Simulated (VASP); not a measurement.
Output of a VASP run:

### OUTCAR
```
 ion  position               nearest neighbor table
   1  0.750  0.250  0.750-   5 1.87   6 1.87   4 3.05   2 3.05   3 3.05   3 3.05   4 3.05   2 3.05
                             3 3.05   3 3.05   2 3.05   4 3.05   4 3.05   2 3.05
   2  0.250  0.750  0.750-   5 1.87   6 1.87   4 3.05   1 3.05   3 3.05   3 3.05   4 3.05   1 3.05
                             4 3.05   4 3.05   1 3.05   3 3.05   3 3.05   1 3.05
   3  0.750  0.750  0.250-   5 1.87   6 1.87   4 3.05   1 3.05   2 3.05   1 3.05   2 3.05   1 3.05
                             4 3.05   1 3.05   2 3.05   4 3.05   2 3.05   4 3.05
   4  0.250  0.250  0.250-   5 1.87   6 1.87   3 3.05   1 3.05   2 3.05   1 3.05   2 3.05   2 3.05
                             3 3.05   2 3.05   1 3.05   3 3.05   1 3.05   3 3.05
   5  0.000  0.000  0.000-   1 1.87   2 1.87   3 1.87   4 1.87
   6  0.500  0.500  0.500-   1 1.87   2 1.87   3 1.87   4 1.87
  LATTYP: Found a simple cubic cell.
 ALAT       =     4.3121119521
 Subroutine PRICEL returns:
 Original cell was already a primitive cell.
 Subroutine GETGRP returns: Found 48 space group operations
The static configuration has the point symmetry T_d .
 The point group associated with its full space group is O_h .
The dynamic configuration has the point symmetry T_d .
 Subroutine INISYM returns: Found 48 space group operations
 Subroutine IBZKPT returns following result:
 Found     10 irreducible k-points:

 Following reciprocal coordinates:
            Coordinates               Weight
  0.000000  0.000000  0.000000      1.000000
  0.200000  0.000000  0.000000      6.000000
  0.400000  0.000000  0.000000      6.000000
  0.200000  0.200000  0.000000     12.000000
  0.400000  0.200000  0.000000     24.000000
  0.400000  0.400000  0.000000     12.000000
  0.200000  0.200000  0.200000      8.000000
  0.400000  0.200000  0.200000     24.000000
  0.400000  0.400000  0.200000     24.000000
  0.400000  0.400000  0.400000      8.000000
   k-points           NKPTS =     10   k-points in BZ     NKDIM =     10   number of bands    NBANDS=     33
   number of dos      NEDOS =    301   number of ions     NIONS =      6
   total plane-waves  NPLWV =  46656
   dimension x,y,z NGX =    36 NGY =   36 NGZ =   36
   dimension x,y,z NGXF=    72 NGYF=   72 NGZF=   72
   ions per type =               4   2
   PREC   = accura    normal or accurate (medium, high low for compatibility)
   ISTART =      0    job   : 0-new  1-cont  2-samecut
   ICHARG =      2    charge: 1-file 2-atom 10-const
   ISPIN  =      1    spin polarized calculation?
   LNONCOLLINEAR =      F non collinear calculations
   LSORBIT =      F    spin-orbit coupling
   INIWAV =      1    electr: 0-lowe 1-rand  2-diag
   ENCUT  =  620.0 eV  45.57 Ry    6.75 a.u.   8.75  8.75  8.75*2*pi/ulx,y,z
   NELM   =    100;   NELMIN=  2; NELMDL= -5     # of ELM steps
   EDIFF  = 0.1E-05   stopping-criterion for ELM
   LREAL  =      F    real-space projection
   NLSPLINE    = F    spline interpolate recip. space projectors
   LMAXMIX     =    4 max onsite mixed and CHGCAR
   VOSKOWN=      0    Vosko Wilk Nusair interpolation
   EDIFFG = -.2E-01   stopping-criterion for IOM
   NSW    =     40    number of steps for IOM
   NBLOCK =      1;   KBLOCK =     40    inner block; outer block
   IBRION =      2    ionic relax: 0-MD 1-quasi-New 2-CG
   NFREE  =      1    steps in history (QN), initial steepest desc. (CG)
   ISIF   =      3    stress and relaxation
   ISYM   =      2    0-nonsym 1-usesym 2-fastsym
   TEIN   =    0.0    initial temperature
   TEBEG  =    0.0;   TEEND  =   0.0 temperature during run
   SMASS  =  -3.00    Nose mass-parameter (am)
   PSTRESS=  450.0 pullay stress
   NELECT =      56.0000    total number of electrons
   EFERMI =   0.00;   METHOD = LEGACY
   ISMEAR =     0;   SIGMA  =   0.05  broadening in eV -4-tet -1-fermi 0-gaus
   IALGO  =     38    algorithm
   LDIAG  =      T    sub-space diagonalisation (order eigenvalues)
   IMIX   =      4    mixing-type and parameters
     AMIX     =   0.40;   BMIX     =  1.00
     AMIX_MAG =   1.60;   BMIX_MAG =  1.00
     AMIN     =   0.10
   GGA     = PS    functional components
   VOSKOWN =     0    Vosko Wilk Nusair interpolation
   LHFCALC =     F    Hartree Fock is set to
   LHFONE  =     F    Hartree Fock one center treatment
   AEXX    =    0.0000 exact exchange contribution
...
```

### OSZICAR
```
       N       E                     dE             d eps       ncg     rms          rms(c)
DAV:   1     0.470588898039E+03    0.47059E+03   -0.33460E+04   660   0.197E+03
DAV:   2     0.204134392827E+01   -0.46855E+03   -0.45643E+03   709   0.425E+02
DAV:   3    -0.255593812696E+02   -0.27601E+02   -0.27360E+02   734   0.105E+02
DAV:   4    -0.258877924189E+02   -0.32841E+00   -0.32799E+00   732   0.122E+01
DAV:   5    -0.258897678211E+02   -0.19754E-02   -0.19750E-02   749   0.937E-01    0.410E+01
DAV:   6    -0.214711463688E+02    0.44186E+01   -0.21628E+01   783   0.404E+01    0.221E+01
DAV:   7    -0.214241314401E+02    0.47015E-01   -0.19183E+00   666   0.114E+01    0.141E+01
DAV:   8    -0.214452146624E+02   -0.21083E-01   -0.71139E-01   705   0.468E+00    0.305E+00
DAV:   9    -0.213792752911E+02    0.65939E-01   -0.20246E-01   792   0.328E+00    0.826E-01
DAV:  10    -0.213800899330E+02   -0.81464E-03   -0.45590E-02   710   0.125E+00    0.470E-01
DAV:  11    -0.213795383916E+02    0.55154E-03   -0.17449E-03   706   0.287E-01    0.831E-02
DAV:  12    -0.213795137819E+02    0.24610E-04   -0.26727E-04   719   0.981E-02    0.549E-02
DAV:  13    -0.213795141486E+02   -0.36668E-06   -0.12864E-05   699   0.217E-02    0.453E-03
DAV:  14    -0.213795141833E+02   -0.34784E-07   -0.52342E-07   398   0.585E-03
   1 F= 0.11406739E+01 E0= 0.11406739E+01  d E =0.114067E+01
```

File OUTCAR:
```
------------------------ aborting loop because EDIFF is reached ----------------------------------------
  FORCE on cell =-STRESS in cart. coord.  units (eV):
  Direction    XX          YY          ZZ          XY          YZ          ZX
  --------------------------------------------------------------------------------------
  Total       22.4381896     22.4381896     22.4381896     -0.0000000      0.0000000      0.0000000
  in kB      448.3615002    448.3615002    448.3615002     -0.0000000      0.0000000      0.0000000
  external PRESSURE =      -1.6384998 kB  Pullay stress =     450.0000000 kB
  volume of cell :       80.18
      direct lattice vectors                 reciprocal lattice vectors
     4.312111952  0.000000000  0.000000000     0.231904925  0.000000000  0.000000000
     0.000000000  4.312111952  0.000000000     0.000000000  0.231904925  0.000000000
     0.000000000  0.000000000  4.312111952     0.000000000  0.000000000  0.231904925
  FREE ENERGIE OF THE ION-ELECTRON SYSTEM (eV)
  ---------------------------------------------------
  free  energy   TOTEN  =       -21.3795141833 eV

  energy  without entropy=      -21.3795141833  energy(sigma->0) =      -21.37951418
  enthalpy is  TOTEN    =         1.1406739421 eV   P V=       22.5201881254

 reached required accuracy - stopping structural energy minimisation
```
(Selected blocks of OUTCAR.)

### POSCAR
```
Ag2O
1
    4.3121119521     0.0000000000     0.0000000000
    0.0000000000     4.3121119521    -0.0000000000
    0.0000000000    -0.0000000000     4.3121119521
Ag O
4 2
Direct
  0.7500000000   0.2500000000   0.7500000000
  0.2500000000   0.7500000000   0.7500000000
  0.7500000000   0.7500000000   0.2500000000
  0.2500000000   0.2500000000   0.2500000000
  0.0000000000   0.0000000000   0.0000000000
  0.5000000000   0.5000000000   0.5000000000
```

Reconstruct the remaining input files.

Several could match; the one computed here: the input of the run itself, PBEsol GGA, plane waves, VASP's PBE PAW potentials (set 64).

### KPOINTS
```
Regular mesh
0
G
5 5 5
0 0 0
```

### INCAR
```
ALGO = Normal
EDIFF = 1E-6
EDIFFG = -0.02
ENCUT = 620
GGA = PS
IBRION = 2
ISIF = 3
ISMEAR = 0
LASPH = T
LCHARG = F
LMAXMIX = 4
LREAL = F
LWAVE = F
NELM = 100
NSW = 40
PREC = Accurate
PSTRESS = 450
SIGMA = 0.05
SYSTEM = Ag2O
```

POTCAR, in this order: Ag O (PBE.64 set). Program: vasp_std.

The compound is Ag2O in the cuprite structure. It was relaxed first under an external pressure of 45 GPa.
